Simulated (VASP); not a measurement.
# YPt2 (F-43m) in VASP: relaxation of cell and atoms with PBE

Aim: the relaxation of cell and atoms of YPt2 with PBE.

All numbers are computed with VASP 6.6.1; they aren't measurements. Logs are shortened: lines on timing, memory, paths and dates and some standing lists are left out, and cuts for length are marked.

**1. The cell of the first run**

The structure is cubic, space group F-43m (No. 216). The conventional cell has a = 8.031 Å, b = 8.031 Å, c = 8.031 Å, α = 90.00°, β = 90.00°, γ = 90.00°. Y (site symmetry -43m) has 10 Pt at 3.48 to 4.02 Å within 4.6 Å. Pt (site symmetry -43m) has 4 Pt at 3.48 Å and 6 Y at 4.02 Å within 4.6 Å. Within 4.6 Å of Pt (site symmetry -43m) lie 4 Pt at 3.48 Å and 4 Y at 3.48 Å.

The cell was generated, and may not be a known phase.

**2. Relaxation of cell and atoms, PBE**

INCAR

```
SYSTEM = YPt2
ALGO = Normal
EDIFF = 1E-7
EDIFFG = -0.04
ENCUT = 500
GGA = PE
GGA_COMPAT = .FALSE.
IBRION = 2
ISIF = 3
ISMEAR = 0
LASPH = .TRUE.
LCHARG = .FALSE.
LREAL = .FALSE.
LWAVE = .FALSE.
NELM = 120
NELMIN = 4
NSW = 90
PREC = Accurate
SIGMA = 0.1
```

KPOINTS

```
k-points
0
G
  4 4 4
  0 0 0
```

POSCAR

```
YPt2
1.0
    0.0000000000      4.0152908900      4.0152908900
    4.0152908900      0.0000000000      4.0152908900
    4.0152908900      4.0152908900      0.0000000000
Y Pt
1 2
Direct
    0.5000000000      0.5000000000      0.5000000000
    0.0000000000      0.0000000000      0.0000000000
    0.7500000000      0.7500000000      0.7500000000
```

Potentials or basis: VASP PAW PBE potentials, release 64 (Y_sv, Pt).

Command:

```
> cat potpaw_PBE.64/Y_sv/POTCAR potpaw_PBE.64/Pt/POTCAR > POTCAR
> mpirun -np 1 vasp_std > vasp.out
```

OUTCAR:

```text
SYSTEM = YPt2
   EDIFF = 1E-7
   EDIFFG = -0.04
   ENCUT = 500
   GGA = PE
   IBRION = 2
   ISIF = 3
   ISMEAR = 0
   LASPH = .TRUE.
   LREAL = .FALSE.
   NELM = 120
   NELMIN = 4
   NSW = 90
   PREC = Accurate

 ion  position               nearest neighbor table
   1  0.500  0.500  0.500-   3 3.48   3 3.48   3 3.48   3 3.48
   2  0.000  0.000  0.000-   3 3.48   3 3.48   3 3.48   3 3.48
   3  0.750  0.750  0.750-   1 3.48   2 3.48   1 3.48   1 3.48   1 3.48   2 3.48   2 3.48   2 3.48

  LATTYP: Found a face centered cubic cell.
 ALAT       =     8.0305817800

  Lattice vectors:

 A1 = (   0.0000000000,   4.0152908900,   4.0152908900)
 A2 = (   4.0152908900,   0.0000000000,   4.0152908900)
 A3 = (   4.0152908900,   4.0152908900,   0.0000000000)

Analysis of symmetry for initial positions (statically):
=====================================================================
 Subroutine PRICEL returns:
 Original cell was already a primitive cell.

 Routine SETGRP: Setting up the symmetry group for a
 face centered cubic supercell.

 Subroutine GETGRP returns: Found 24 space group operations
 (whereof 24 operations were pure point group operations)
 out of a pool of 48 trial point group operations.

The static configuration has the point symmetry T_d .

Analysis of symmetry for dynamics (positions and initial velocities):
=====================================================================
 Subroutine PRICEL returns:
 Original cell was already a primitive cell.

 Routine SETGRP: Setting up the symmetry group for a
 face centered cubic supercell.

 Subroutine GETGRP returns: Found 24 space group operations
 (whereof 24 operations were pure point group operations)
 out of a pool of 48 trial point group operations.

The dynamic configuration has the point symmetry T_d .

 Subroutine INISYM returns: Found 24 space group operations
 (whereof 24 operations are pure point group operations),
 and found     1 'primitive' translations

----------------------------------------------------------------------------------------

                                     Primitive cell

  volume of cell :     129.4735

  direct lattice vectors                    reciprocal lattice vectors
     0.000000000  4.015290890  4.015290890    -0.124523979  0.124523979  0.124523979
     4.015290890  0.000000000  4.015290890     0.124523979 -0.124523979  0.124523979
     4.015290890  4.015290890  0.000000000     0.124523979  0.124523979 -0.124523979

  length of vectors
     5.678478834  5.678478834  5.678478834     0.215681859  0.215681859  0.215681859

  position of ions in fractional coordinates (direct lattice)
[... 49 lines left out ...]
   dimension x,y,z NGX =    42 NGY =   42 NGZ =   42
   dimension x,y,z NGXF=    84 NGYF=   84 NGZF=   84
   ions per type =               1   2
   NGX,Y,Z   is equivalent  to a cutoff of  12.30, 12.30, 12.30 a.u.
   NGXF,Y,Z  is equivalent  to a cutoff of  24.59, 24.59, 24.59 a.u.
 SYSTEM =  YPt2
   PREC   = accura    normal or accurate (medium, high low for compatibility)
   ISTART =      0    job   : 0-new  1-cont  2-samecut
   ICHARG =      2    charge: 1-file 2-atom 10-const
   ISPIN  =      1    spin polarized calculation?
   LNONCOLLINEAR =      F non collinear calculations
   LSORBIT =      F    spin-orbit coupling
   LASPH  =      T    aspherical Exc in radial PAW
   ENCUT  =  500.0 eV  36.75 Ry    6.06 a.u.  10.35 10.35 10.35*2*pi/ulx,y,z
   NELM   =    120;   NELMIN=  4; NELMDL= -5     # of ELM steps
   EDIFF  = 0.1E-06   stopping-criterion for ELM
   LREAL  =      F    real-space projection
   EDIFFG = -.4E-01   stopping-criterion for IOM
   NSW    =     90    number of steps for IOM
   IBRION =      2    ionic relax: 0-MD 1-quasi-New 2-CG
   NFREE  =      1    steps in history (QN), initial steepest desc. (CG)
   ISIF   =      3    stress and relaxation
   ISYM   =      2    0-nonsym 1-usesym 2-fastsym
   POTIM  = 0.5000    time-step for ionic-motion
   TEBEG  =    0.0;   TEEND  =   0.0 temperature during run
   PSTRESS=    0.0 pullay stress
   NELECT =      31.0000    total number of electrons
   NUPDOWN=      -1.0000    fix difference up-down
   EMIN   =  10.00;   EMAX   =-10.00  energy-range for DOS
   EFERMI =   0.00;   METHOD = LEGACY
   ISMEAR =     0;   SIGMA  =   0.10  broadening in eV -4-tet -1-fermi 0-gaus
   EFERMI_NEDOS =   21; number of points for ismear=-14 and -15
   IALGO  =     38    algorithm
   IMIX   =      4    mixing-type and parameters
     AMIX     =   0.40;   BMIX     =  1.00
     AMIX_MAG =   1.60;   BMIX_MAG =  1.00
  volume/ion in A,a.u.               =      43.16       291.24
  Fermi-wavevector in a.u.,A,eV,Ry     =   1.016565  1.921029 14.060314  1.033404
  Thomas-Fermi vector in A             =   2.149916
   LORBIT       =      0    0 simple, 1 ext, 2 COOP (PROOUT), +10 PAW based schemes
   GGA     = PE    functional components
   LHFCALC =     F    Hartree Fock is set to
   AEXX    =    0.0000 exact exchange contribution
   IVDW    =     0    specifies the selected vdW correction
   LEPSILON=     F    determine dielectric tensor
   LRPA    =     F    only Hartree local field effects (RPA)
 conjugate gradient relaxation of ions
 non-spin polarized calculation
 Gauss-broadening in eV      SIGMA  =   0.10
  energy-cutoff  :      500.00
  volume of cell :      129.47
 maximum number of plane-waves:      3327
 NGX is ok and might be reduce to    42
   NGX = 21   NGY = 21   NGZ = 21

--------------------------------------- Ionic step        1  -------------------------------------------

 number of electron      30.9999998 magnetization

 Free energy of the ion-electron system (eV)
  ---------------------------------------------------
  ext. energy  EPLUGINS =         0.00000000
  ---------------------------------------------------
  free energy    TOTEN  =       -15.23360389 eV

  energy without entropy =      -15.21249271  energy(sigma->0) =      -15.22304830

 E-fermi :   0.7820     XC(G=0):  -7.9408

 val. band max:        0.7525975336   @ k =   0.5000   0.5000   0.0000
 cond. band min:       0.8961009803   @ k =  -0.2500   0.2500   0.0000
 fundamental gap:      0.1435034467
 Fermi energy:         0.7819783877

 k-point     1 :       0.0000    0.0000    0.0000
  band No.  band energies     occupation
      1     -43.7662      2.00000
      2     -23.5749      2.00000
      3     -23.5749      2.00000
      4     -23.5749      2.00000
      5      -2.9969      2.00000
      6      -0.6577      2.00000
[... 238 lines left out ...]
--------------------------------------- Ionic step        3  -------------------------------------------

 number of electron      31.0000002 magnetization

 Free energy of the ion-electron system (eV)
  ---------------------------------------------------
  ext. energy  EPLUGINS =         0.00000000
  ---------------------------------------------------
  free energy    TOTEN  =       -20.89890020 eV

  energy without entropy =      -20.88944403  energy(sigma->0) =      -20.89417212

 E-fermi :   5.4314     XC(G=0): -10.8732

 val. band max:        5.3384561770   @ k =   0.5000   0.5000   0.0000
 cond. band min:       5.5785700584   @ k =   0.5000   0.5000   0.0000
 fundamental gap:      0.2401138814
 Fermi energy:         5.4314118441

 k-point     1 :       0.0000    0.0000    0.0000
  band No.  band energies     occupation
      1     -36.6304      2.00000
      2     -16.6424      2.00000
      3     -16.6424      2.00000
      4     -16.6424      2.00000
      5      -1.1702      2.00000
      6       1.5560      2.00000
[... 195 lines left out ...]
  FREE ENERGIE OF THE ION-ELECTRON SYSTEM (eV)
  ---------------------------------------------------
  free  energy   TOTEN  =       -20.8989002044 eV

  energy  without entropy=      -20.8894440345  energy(sigma->0) =      -20.89417212

 reached required accuracy - stopping structural energy minimisation
```

Wall time 2.4 min (1 thread of Intel Xeon 8481C, shared host); peak memory 0.3 GiB.

Results:

```yaml
Free_energy: -20.8989 eV
Relaxed_volume: 22.51 Å³/atom
Relaxed_cell: a = 4.571 Å, b = 4.571 Å, c = 4.571 Å, α = 60.00°, β = 60.00°, γ = 60.00°
Space_group_after_relaxing_to_0.1_Å: F-43m (No. 216)
Energy_gained_by_relaxing: 1888.4 meV/atom
Ionic_steps: 3
Pressure_after_relaxing: -0.1 GPa
Band_gap_on_the_k_mesh: zero (an odd number of electrons rules out a gap without spin polarisation)
```

The path:
| step | energy change (eV) | largest force (eV/Å) | pressure (GPa) | volume (Å³) |
| --- | --- | --- | --- | --- |
| 1 | 0.0000 | 0.0000 | -15.40 | 129.47 |
| 2 | -5.6574 | 0.0000 | 2.12 | 66.25 |
| 3 | -5.6653 | 0.0000 | -0.11 | 67.52 |

Final structure:
```
CELL_PARAMETERS angstrom
0.00000 3.23204 3.23204
3.23204 0.00000 3.23204
3.23204 3.23204 0.00000
ATOMIC_POSITIONS crystal
Y 0.50000 0.50000 0.50000
Pt 0.00000 0.00000 0.00000
Pt 0.75000 0.75000 0.75000
```

Levels at points of the mesh, in eV from the Fermi level:
| k point | band 11 | band 12 | band 13 | band 14 | band 15 | band 16 | band 17 | band 18 | band 19 |
| --- | --- | --- | --- | --- | --- | --- | --- | --- | --- |
| (0.00, 0.00, 0.00) | -2.14 | -2.14 | -2.14 | -0.49 | -0.49 | 3.13 | 3.13 | 3.13 | 5.14 |
| (0.50, 0.00, 0.00) | -2.34 | -1.52 | -1.52 | -0.96 | -0.96 | -0.41 | 1.94 | 1.94 | 4.22 |
| (0.50, 0.50, 0.00) | -2.26 | -2.20 | -0.81 | -0.81 | -0.09 | 0.15 | 2.42 | 2.42 | 3.02 |

Caveat: the volume moved by over 15 % at a fixed basis, so the end points are rough; spin-orbit coupling is left out, which moves the levels of the heavy elements.

The gap in the log of VASP goes by the Fermi energy; the results here count the filled bands.